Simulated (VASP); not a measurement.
# Ba2C (Fm-3m) in VASP: notebook

Runs on Ba2C. Level: PBEsol. Tasks: single point, relaxation of cell and atoms.

All numbers are computed with VASP 6.6.1; they aren't measurements. Logs are shortened: lines on timing, memory, paths and dates and some standing lists are left out, and cuts for length are marked.

**1. The crystal as given**

The structure is cubic, space group Fm-3m (No. 225). The conventional cell has a = 6.857 Å, b = 6.857 Å, c = 6.857 Å, α = 90.00°, β = 90.00°, γ = 90.00°. C (site symmetry m-3m) has 8 Ba at 2.97 Å as nearest neighbours. Around Ba (site symmetry -43m) lie 4 C at 2.97 Å.

The cell was built by a generator and needn't be a form met in nature.

**2. Single point, PBEsol**

The input, INCAR:

```
PREC = Accurate
ENCUT = 520
EDIFF = 1E-7
ISMEAR = 0
SIGMA = 0.1
LREAL = False
LASPH = True
NELM = 100
ALGO = Normal
ISIF = 2
LWAVE = False
LCHARG = True
GGA = PS
LELF = True
LVHAR = True
NBANDS = 19
```

The input, KPOINTS:

```
regular mesh
0
Gamma
  6 6 6
```

The input, POSCAR:

```
Ba2C
1.0
    0.0000000000      3.4287109874      3.4287109874
    3.4287109874      0.0000000000      3.4287109874
    3.4287109874      3.4287109874      0.0000000000
C Ba
1 2
Direct
    0.0000000000      0.0000000000      0.0000000000
    0.2500000000      0.2500000000      0.2500000000
    0.7500000000      0.7500000000      0.7500000000
```

Potentials or basis: VASP PAW PBE potentials, release 64 (C, Ba_sv).

Command:

```sh
$ cat potpaw_PBE.64/C/POTCAR potpaw_PBE.64/Ba_sv/POTCAR > POTCAR
$ mpirun -np 1 vasp_std > vasp.out
```

OUTCAR:

```text
PREC = Accurate
   ENCUT = 520
   EDIFF = 1E-7
   ISMEAR = 0
   LREAL = False
   LASPH = True
   NELM = 100
   ISIF = 2
   GGA = PS

 ion  position               nearest neighbor table
   1  0.000  0.000  0.000-   3 2.97   3 2.97   3 2.97   2 2.97   3 2.97   2 2.97   2 2.97   2 2.97

   2  0.250  0.250  0.250-   1 2.97   1 2.97   1 2.97   1 2.97   3 3.43   3 3.43   3 3.43   3 3.43
                             3 3.43   3 3.43
   3  0.750  0.750  0.750-   1 2.97   1 2.97   1 2.97   1 2.97   2 3.43   2 3.43   2 3.43   2 3.43
                             2 3.43   2 3.43

  LATTYP: Found a face centered cubic cell.
 ALAT       =     6.8574219748

  Lattice vectors:

 A1 = (   0.0000000000,   3.4287109874,   3.4287109874)
 A2 = (   3.4287109874,   0.0000000000,   3.4287109874)
 A3 = (   3.4287109874,   3.4287109874,   0.0000000000)

Analysis of symmetry for initial positions (statically):
=====================================================================
 Subroutine PRICEL returns:
 Original cell was already a primitive cell.

 Routine SETGRP: Setting up the symmetry group for a
 face centered cubic supercell.

 Subroutine GETGRP returns: Found 48 space group operations
 (whereof 48 operations were pure point group operations)
 out of a pool of 48 trial point group operations.

The static configuration has the point symmetry O_h .

Analysis of symmetry for dynamics (positions and initial velocities):
=====================================================================
 Subroutine PRICEL returns:
 Original cell was already a primitive cell.

 Routine SETGRP: Setting up the symmetry group for a
 face centered cubic supercell.

 Subroutine GETGRP returns: Found 48 space group operations
 (whereof 48 operations were pure point group operations)
 out of a pool of 48 trial point group operations.

The dynamic configuration has the point symmetry O_h .

 Subroutine INISYM returns: Found 48 space group operations
 (whereof 48 operations are pure point group operations),
 and found     1 'primitive' translations

----------------------------------------------------------------------------------------

                                     Primitive cell

  volume of cell :      80.6163

  direct lattice vectors                    reciprocal lattice vectors
     0.000000000  3.428710987  3.428710987    -0.145827397  0.145827397  0.145827397
     3.428710987  0.000000000  3.428710987     0.145827397 -0.145827397  0.145827397
     3.428710987  3.428710987  0.000000000     0.145827397  0.145827397 -0.145827397

  length of vectors
     4.848929580  4.848929580  4.848929580     0.252580462  0.252580462  0.252580462

  position of ions in fractional coordinates (direct lattice)
     0.000000000  0.000000000  0.000000000
     0.250000000  0.250000000  0.250000000
     0.750000000  0.750000000  0.750000000

  ion indices of the primitive-cell ions
   primitive index   ion index
                 1           1
                 2           2
                 3           3

----------------------------------------------------------------------------------------

 KPOINTS: regular mesh

Automatic generation of k-mesh.
 Grid dimensions read from file:
 generate k-points for:    6    6    6

 Generating k-lattice:

  Cartesian coordinates                     Fractional coordinates (reciprocal lattice)
    -0.024304566  0.024304566  0.024304566     0.166666667  0.000000000  0.000000000
     0.024304566 -0.024304566  0.024304566     0.000000000  0.166666667  0.000000000
     0.024304566  0.024304566 -0.024304566     0.000000000  0.000000000  0.166666667

  Length of vectors
     0.042096744  0.042096744  0.042096744

  Shift w.r.t. Gamma in fractional coordinates (k-lattice)
     0.000000000  0.000000000  0.000000000

 Subroutine IBZKPT returns following result:
 ===========================================

 Found     16 irreducible k-points:

 Following reciprocal coordinates:
            Coordinates               Weight
  0.000000  0.000000  0.000000      1.000000
  0.166667  0.000000  0.000000      8.000000
  0.333333  0.000000  0.000000      8.000000
  0.500000  0.000000  0.000000      4.000000
  0.166667  0.166667  0.000000      6.000000
  0.333333  0.166667  0.000000     24.000000
[... 8 lines left out ...]
 -0.333333  0.333333  0.166667     24.000000
 -0.333333  0.500000  0.166667     12.000000
   k-points           NKPTS =     16   k-points in BZ     NKDIM =     16   number of bands    NBANDS=     19
   number of dos      NEDOS =    301   number of ions     NIONS =      3
   total plane-waves  NPLWV =  46656
   dimension x,y,z NGX =    36 NGY =   36 NGZ =   36
   dimension x,y,z NGXF=    72 NGYF=   72 NGZF=   72
   ions per type =               1   2
   NGX,Y,Z   is equivalent  to a cutoff of  12.34, 12.34, 12.34 a.u.
   NGXF,Y,Z  is equivalent  to a cutoff of  24.69, 24.69, 24.69 a.u.
 SYSTEM =  unknown system
   PREC   = accura    normal or accurate (medium, high low for compatibility)
   ISTART =      0    job   : 0-new  1-cont  2-samecut
   ICHARG =      2    charge: 1-file 2-atom 10-const
   ISPIN  =      1    spin polarized calculation?
   LNONCOLLINEAR =      F non collinear calculations
   LSORBIT =      F    spin-orbit coupling
   LASPH  =      T    aspherical Exc in radial PAW
   ENCUT  =  520.0 eV  38.22 Ry    6.18 a.u.   9.02  9.02  9.02*2*pi/ulx,y,z
   NELM   =    100;   NELMIN=  2; NELMDL= -5     # of ELM steps
   EDIFF  = 0.1E-06   stopping-criterion for ELM
   LREAL  =      F    real-space projection
   EDIFFG = 0.1E-05   stopping-criterion for IOM
   NSW    =      0    number of steps for IOM
   IBRION =     -1    ionic relax: 0-MD 1-quasi-New 2-CG
   NFREE  =      0    steps in history (QN), initial steepest desc. (CG)
   ISIF   =      2    stress and relaxation
   ISYM   =      2    0-nonsym 1-usesym 2-fastsym
   POTIM  = 0.5000    time-step for ionic-motion
   TEBEG  =    0.0;   TEEND  =   0.0 temperature during run
   PSTRESS=    0.0 pullay stress
   NELECT =      24.0000    total number of electrons
   NUPDOWN=      -1.0000    fix difference up-down
   EMIN   =  10.00;   EMAX   =-10.00  energy-range for DOS
   EFERMI =   0.00;   METHOD = LEGACY
   ISMEAR =     0;   SIGMA  =   0.10  broadening in eV -4-tet -1-fermi 0-gaus
   EFERMI_NEDOS =   21; number of points for ismear=-14 and -15
   IALGO  =     38    algorithm
   IMIX   =      4    mixing-type and parameters
     AMIX     =   0.40;   BMIX     =  1.00
     AMIX_MAG =   1.60;   BMIX_MAG =  1.00
  volume/ion in A,a.u.               =      26.87       181.34
  Fermi-wavevector in a.u.,A,eV,Ry     =   1.093128  2.065712 16.257995  1.194929
  Thomas-Fermi vector in A             =   2.229407
   LORBIT       =      0    0 simple, 1 ext, 2 COOP (PROOUT), +10 PAW based schemes
   GGA     = PS    functional components
   LHFCALC =     F    Hartree Fock is set to
   AEXX    =    0.0000 exact exchange contribution
   IVDW    =     0    specifies the selected vdW correction
   LEPSILON=     F    determine dielectric tensor
   LRPA    =     F    only Hartree local field effects (RPA)
 non-spin polarized calculation
 Gauss-broadening in eV      SIGMA  =   0.10
  energy-cutoff  :      520.00
  volume of cell :       80.62
 maximum number of plane-waves:      2200
   NGX = 17   NGY = 17   NGZ = 17

 number of electron      23.9999997 magnetization

 Free energy of the ion-electron system (eV)
  ---------------------------------------------------
  ext. energy  EPLUGINS =         0.00000000
  ---------------------------------------------------
  free energy    TOTEN  =       -11.86868539 eV

  energy without entropy =      -11.86415333  energy(sigma->0) =      -11.86641936

 E-fermi :   3.4811     XC(G=0):  -9.6963

 val. band max:        3.3575390225   @ k =   0.5000   0.3333   0.0000
 cond. band min:       3.5148530180   @ k =  -0.3333   0.3333   0.0000
 fundamental gap:      0.1573139955
 Fermi energy:         3.4810790374

 k-point     1 :       0.0000    0.0000    0.0000
  band No.  band energies     occupation
      1     -24.7043      2.00000
      2     -23.8919      2.00000
      3     -10.2552      2.00000
      4     -10.2552      2.00000
      5     -10.2552      2.00000
      6      -8.8199      2.00000
[... 11 lines left out ...]
     18       8.2977      0.00000
     19      11.3624      0.00000

 k-point     2 :       0.1667    0.0000    0.0000
  band No.  band energies     occupation
      1     -24.6500      2.00000
      2     -23.9463      2.00000
      3     -10.2234      2.00000
      4     -10.1888      2.00000
      5     -10.1888      2.00000
      6      -9.0653      2.00000
[... 11 lines left out ...]
     18       8.0800      0.00000
     19      11.0589      0.00000

 k-point     3 :       0.3333    0.0000    0.0000
  band No.  band energies     occupation
      1     -24.5014      2.00000
      2     -24.0950      2.00000
      3     -10.1288      2.00000
      4      -9.9903      2.00000
      5      -9.9903      2.00000
      6      -9.5191      2.00000
[... 11 lines left out ...]
     18       7.3675      0.00000
     19       9.7155      0.00000

 k-point     4 :       0.5000    0.0000    0.0000
  band No.  band energies     occupation
      1     -24.2986      2.00000
      2     -24.2979      2.00000
      3     -10.0096      2.00000
      4      -9.7947      2.00000
      5      -9.6919      2.00000
      6      -9.6919      2.00000
[... 231 lines left out ...]
     18       8.3157      0.00000
     19       8.9551      0.00000

 k-point    15 :      -0.3333    0.3333    0.1667
  band No.  band energies     occupation
      1     -24.2906      2.00000
      2     -24.2904      2.00000
      3     -10.8597      2.00000
      4     -10.6902      2.00000
      5      -9.7162      2.00000
      6      -9.7085      2.00000
[... 11 lines left out ...]
     18       8.0168      0.00000
     19       8.8949      0.00000

 k-point    16 :      -0.3333    0.5000    0.1667
  band No.  band energies     occupation
      1     -24.3544      2.00000
      2     -24.2197      2.00000
      3     -11.0730      2.00000
      4     -10.7646      2.00000
      5     -10.1893      2.00000
      6      -9.1649      2.00000
[... 11 lines left out ...]
     18       8.0043      0.00000
     19       8.8749      0.00000

------------------------ aborting loop because EDIFF is reached ----------------------------------------

  FORCE on cell =-STRESS in cart. coord.  units (eV):
  Direction    XX          YY          ZZ          XY          YZ          ZX
  --------------------------------------------------------------------------------------
  -------------------------------------------------------------------------------------
  Total        1.0697089      1.0697089      1.0697089      0.0000000      0.0000000     -0.0000000
  in kB       21.2595243     21.2595243     21.2595243      0.0000000      0.0000000     -0.0000000
  external PRESSURE =      21.2595243 kB  Pullay stress =       0.0000000 kB

 VOLUME and BASIS-vectors are now :
 -----------------------------------------------------------------------------
  energy-cutoff  :      520.00
  volume of cell :       80.62
      direct lattice vectors                 reciprocal lattice vectors
     0.000000000  3.428710987  3.428710987    -0.145827397  0.145827397  0.145827397
     3.428710987  0.000000000  3.428710987     0.145827397 -0.145827397  0.145827397
     3.428710987  3.428710987  0.000000000     0.145827397  0.145827397 -0.145827397

 POSITION                                       TOTAL-FORCE (eV/Angst)
 -----------------------------------------------------------------------------------
      0.00000      0.00000      0.00000        -0.000000     -0.000000     -0.000000
      1.71436      1.71436      1.71436         0.000000      0.000000      0.000000
      5.14307      5.14307      5.14307        -0.000000     -0.000000     -0.000000
 -----------------------------------------------------------------------------------
    total drift:                                0.000000      0.000000      0.000000

  FREE ENERGIE OF THE ION-ELECTRON SYSTEM (eV)
  ---------------------------------------------------
  free  energy   TOTEN  =       -11.8686853925 eV

  energy  without entropy=      -11.8641533279  energy(sigma->0) =      -11.86641936
```

Run time: 27 s. Hardware: 1 thread of Intel Xeon Platinum 8488C (Sapphire Rapids), shared host; peak memory 0.2 GiB.

Results:

```yaml
Free_energy: -11.8687 eV
Pressure: 2.1 GPa
Band_gap_on_the_k_mesh: none (metal or under the smearing width)
```

Caveat: the PAW data sets were made with another functional, which shifts forces and pressure a little. The run has no spin-orbit coupling, so splittings on Ba are missing.

**3. Relaxation of cell and atoms, PBEsol**

This run uses another cell than the first one, of 21.02 Å³/atom, 0.782 times its volume.

The input, INCAR:

```
  PREC = Accurate
  ENCUT = 600
  EDIFF = 1E-7
  ISMEAR = 0
  SIGMA = 0.1
  LREAL = False
  LASPH = True
  NELM = 80
  ALGO = Normal
  ISIF = 3
  LWAVE = False
  LCHARG = False
  GGA = PS
  IBRION = 2
  NSW = 100
  EDIFFG = -0.05
```

KPOINTS is that of step 2.

The input, POSCAR:

```
Ba2C
1.0
    0.0000000000      3.1592600000      3.1592600000
    3.1592600000      0.0000000000      3.1592600000
    3.1592600000      3.1592600000      0.0000000000
C Ba
1 2
Direct
    0.0000000000      0.0000000000      0.0000000000
    0.2500000000      0.2500000000      0.2500000000
    0.7500000000      0.7500000000      0.7500000000
```

Potentials or basis: VASP PAW PBE potentials, release 64 (C, Ba_sv).

Command:

```sh
$ cat potpaw_PBE.64/C/POTCAR potpaw_PBE.64/Ba_sv/POTCAR > POTCAR
$ mpirun -np 1 vasp_std > vasp.out
```

Wall time 53 s (1 thread of Intel Xeon Platinum 8488C (Sapphire Rapids), shared host); peak memory 0.22 GiB.

The run converged. Its results:

| Quantity | Value |
| --- | --- |
| Free energy | -11.8917 eV |
| Relaxed volume | 28.03 Å³/atom |
| Relaxed cell | a = 4.918 Å, b = 4.918 Å, c = 4.918 Å, α = 60.00°, β = 60.00°, γ = 60.00° |
| Space group after relaxing (to 0.05 Å) | Fm-3m (No. 225) |
| Energy gained by relaxing | 381.8 meV/atom |
| Ionic steps | 3 |
| Pressure after relaxing | 0.2 GPa |
| Band gap on the k mesh | none (metal or under the smearing width) |

The path:
| step | energy change (eV) | largest force (eV/Å) | pressure (GPa) | volume (Å³) |
| --- | --- | --- | --- | --- |
| 1 | 0.0000 | 0.0000 | 22.10 | 63.06 |
| 2 | -1.0522 | 0.0000 | -3.10 | 93.41 |
| 3 | -1.1454 | 0.0000 | 0.24 | 84.10 |

Final structure:
```yaml
crystal:
  lattice:
    - [0.00000, 3.47740, 3.47740]
    - [3.47740, 0.00000, 3.47740]
    - [3.47740, 3.47740, 0.00000]
  atoms:
    - { symbol: C, position: [0.00000, 0.00000, 0.00000] }
    - { symbol: Ba, position: [0.25000, 0.25000, 0.25000] }
    - { symbol: Ba, position: [0.75000, 0.75000, 0.75000] }
```

Levels at points of the mesh, in eV from the Fermi level:
| k point | band 8 | band 9 | band 10 | band 11 | band 12 | band 13 | band 14 | band 15 | band 16 |
| --- | --- | --- | --- | --- | --- | --- | --- | --- | --- |
| (0.00, 0.00, 0.00) | -12.40 | -8.05 | -1.96 | -1.96 | -1.96 | 0.21 | 0.22 | 0.22 | 4.65 |
| (0.50, 0.00, 0.00) | -13.16 | -7.42 | -0.72 | -0.72 | -0.64 | 1.31 | 2.34 | 2.34 | 4.05 |
| (0.50, 0.50, 0.00) | -11.97 | -7.56 | -1.63 | -0.16 | 0.13 | 0.13 | 1.17 | 1.77 | 4.46 |

Caveat: the volume moved by over 15 % at a fixed basis, so the end points are rough; the PAW data sets were made with another functional, which shifts forces and pressure a little; the relaxation stopped at a loose force limit of 0.05 eV/Å, so its end isn't a converged minimum. The run has no spin-orbit coupling, so splittings on Ba are missing.
